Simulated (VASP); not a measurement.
**ZrB under changes of volume**

One of the cells (14.366 Å³/atom); the others are scaled copies at fixed shape and fractional positions:

```
Zr B
1.0
     0.00000    2.43095    2.43095
     2.43095    0.00000    2.43095
     2.43095    2.43095    0.00000
Zr B
1 1
Direct
  0.00000 0.00000 0.00000
  0.50000 0.50000 0.50000
```

| Item | Value |
| --- | --- |
| Program | VASP 6.6.1 |
| Functional | PBE |
| Dispersion | D3(BJ) |
| Potentials or basis | VASP PAW PBE potentials, release 64 (Zr_sv, B) |
| Cutoff | 520 eV |
| k mesh | 8 × 8 × 8 |
| Occupations | fermi-dirac, width 0.05 eV |
| Spin | no spin polarisation |

| volume (Å³/atom) | energy over the lowest point (meV/atom) | pressure (GPa) |
| --- | --- | --- |
| 13.791 | ? | ? |
| 14.078 | 3.36 | 3.6 |
| 14.366 | 0.00 | 0.0 |
| 14.653 | 2.71 | -3.2 |
| 14.940 | 10.90 | -6.1 |

Problem. What does the run at 13.791 Å³/atom give?

Solution. Energy over the lowest point 13.41 meV/atom; pressure 7.5 GPa.

Worked out: A Birch-Murnaghan fit of order 2 (a polynomial in V^(-2/3)) to the other rows has its minimum at 14.38 Å³/atom with B0 = V·E''(V) = 168 GPa. It gives 13.41 meV/atom at 13.791 Å³/atom, against the run's 13.41, and -dE/dV = 7.6 GPa, against 7.5.

Energies are extrapolated to zero smearing.

Caveats: pairwise dispersion overbinds metals, which lowers pressure and volume.

Cost: 4 timed runs behind this (PBE+D3(BJ) equation of state; inputs of 2 atoms) took 10 to 11 s of wall time each, on one MPI rank of Intel Xeon Platinum 8259CL (Skylake/Cascade Lake). Launch command: `mpirun -np 1 vasp_std > vasp.out`. The hosts were shared with other jobs.
